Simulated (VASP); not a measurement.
All values below come from LDA (Ceperley-Alder, Perdew-Zunger), VASP's LDA PAW potentials (set 64) (plane waves; VASP).

VASP input:

KPOINTS:
```
Regular mesh
0
gamma
  13 13 13
```

POSCAR:
```
YN
1.0
  0.0000000000   2.3382631325   2.3382631325
  2.3382631325   0.0000000000   2.3382631325
  2.3382631325   2.3382631325   0.0000000000
Y N
1 1
Direct
  0.0000000000   0.0000000000   0.0000000000
  0.5000000000   0.5000000000   0.5000000000
```

INCAR:
```
LWAVE = .False.
NSW = 40
ENCUT = 620
EDIFFG = -0.02   # ionic stop
NELM = 100   # most electronic steps
LMAXMIX = 4
ALGO = Normal
SYSTEM = YN
SIGMA = 0.1   # width (eV)
LREAL = .False.   # projection in real space or not
PREC = Accurate
ISMEAR = 1
EDIFF = 1E-6
IBRION = 2
PSTRESS = 200
ISIF = 3   # ions, shape and volume
LCHARG = .False.
LASPH = .True.   # aspherical one-centre terms
```

POTCAR, in this order: Y_sv N (LDA.64 set). Program: vasp_std.

Output

File OUTCAR:
```
 ion  position               nearest neighbor table
   1  0.000  0.000  0.000-   2 2.34   2 2.34   2 2.34   2 2.34   2 2.34   2 2.34
   2  0.500  0.500  0.500-   1 2.34   1 2.34   1 2.34   1 2.34   1 2.34   1 2.34
  LATTYP: Found a face centered cubic cell.
 ALAT       =     4.6765262650
 Subroutine PRICEL returns:
 Original cell was already a primitive cell.
 Subroutine GETGRP returns: Found 48 space group operations
The static configuration has the point symmetry O_h .
The dynamic configuration has the point symmetry O_h .
 Subroutine INISYM returns: Found 48 space group operations
 Subroutine IBZKPT returns following result:
 Found     84 irreducible k-points:

 Following reciprocal coordinates:
            Coordinates               Weight
  0.000000  0.000000  0.000000      1.000000
  0.076923  0.000000  0.000000      8.000000
  0.153846  0.000000  0.000000      8.000000
  0.230769  0.000000  0.000000      8.000000
  0.307692  0.000000  0.000000      8.000000
  0.384615  0.000000  0.000000      8.000000
  0.461538  0.000000  0.000000      8.000000
  0.076923  0.076923  0.000000      6.000000
  0.153846  0.076923  0.000000     24.000000
  0.230769  0.076923  0.000000     24.000000
  0.307692  0.076923  0.000000     24.000000
  0.384615  0.076923  0.000000     24.000000
  0.461538  0.076923  0.000000     24.000000
 -0.461538  0.076923  0.000000     24.000000
 -0.384615  0.076923  0.000000     24.000000
 -0.307692  0.076923  0.000000     24.000000
 -0.230769  0.076923  0.000000     24.000000
 -0.153846  0.076923  0.000000     24.000000
 -0.076923  0.076923  0.000000     12.000000
  0.153846  0.153846  0.000000      6.000000
  0.230769  0.153846  0.000000     24.000000
  0.307692  0.153846  0.000000     24.000000
  0.384615  0.153846  0.000000     24.000000
  0.461538  0.153846  0.000000     24.000000
...
```

File OSZICAR:
```
       N       E                     dE             d eps       ncg     rms          rms(c)
DAV:   1     0.629275836857E+02    0.62928E+02   -0.99019E+03  2016   0.156E+03
DAV:   2    -0.201000217415E+02   -0.83028E+02   -0.77000E+02  2672   0.276E+02
DAV:   3    -0.232989803181E+02   -0.31990E+01   -0.31762E+01  2616   0.467E+01
DAV:   4    -0.233978022676E+02   -0.98822E-01   -0.98774E-01  2528   0.778E+00
DAV:   5    -0.234012682569E+02   -0.34660E-02   -0.34658E-02  2624   0.111E+00    0.423E+01
DAV:   6    -0.199491605106E+02    0.34521E+01   -0.17150E+01  2280   0.323E+01    0.418E+01
DAV:   7    -0.197715546883E+02    0.17761E+00   -0.12012E+00  2496   0.840E+00    0.287E+01
DAV:   8    -0.197512097607E+02    0.20345E-01   -0.22086E-01  2600   0.417E+00    0.693E+00
DAV:   9    -0.197453531546E+02    0.58566E-02   -0.24854E-02  2384   0.133E+00    0.811E-01
DAV:  10    -0.197453591699E+02   -0.60153E-05   -0.76460E-04  2556   0.289E-01    0.577E-01
DAV:  11    -0.197454117886E+02   -0.52619E-04   -0.23172E-04  2168   0.177E-01    0.876E-02
DAV:  12    -0.197454071873E+02    0.46013E-05   -0.14504E-05  3080   0.307E-02    0.368E-02
DAV:  13    -0.197454071593E+02    0.27938E-07   -0.78688E-07  1352   0.834E-03
   1 F= -.16553652E+02 E0= -.16553665E+02  d E =-.165537E+02
```

OUTCAR:
```
------------------------ aborting loop because EDIFF is reached ----------------------------------------
  FORCE on cell =-STRESS in cart. coord.  units (eV):
  Direction    XX          YY          ZZ          XY          YZ          ZX
  --------------------------------------------------------------------------------------
  Total        3.1918305      3.1918305      3.1918305      0.0000000     -0.0000000     -0.0000000
  in kB      200.0047247    200.0047247    200.0047247      0.0000000     -0.0000000     -0.0000000
  external PRESSURE =       0.0047247 kB  Pullay stress =     200.0000000 kB
  volume of cell :       25.57
      direct lattice vectors                 reciprocal lattice vectors
     0.000000000  2.338263132  2.338263132    -0.213833932  0.213833932  0.213833932
     2.338263132  0.000000000  2.338263132     0.213833932 -0.213833932  0.213833932
     2.338263132  2.338263132  0.000000000     0.213833932  0.213833932 -0.213833932
 POSITION                                       TOTAL-FORCE (eV/Angst)
 -----------------------------------------------------------------------------------
      0.00000      0.00000      0.00000         0.000000      0.000000      0.000000
      2.33826      2.33826      2.33826        -0.000000     -0.000000     -0.000000
 -----------------------------------------------------------------------------------
    total drift:                                0.000000      0.000000      0.000000
  FREE ENERGIE OF THE ION-ELECTRON SYSTEM (eV)
  ---------------------------------------------------
  free  energy   TOTEN  =       -19.7454071593 eV

  energy  without entropy=      -19.7454448413  energy(sigma->0) =      -19.74541972
  enthalpy is  TOTEN    =       -16.5536521001 eV   P V=        3.1917550592

 reached required accuracy - stopping structural energy minimisation
```
(Selected blocks of OUTCAR.)

The compound is YN in the rock salt structure. It was relaxed first under an external pressure of 20 GPa.
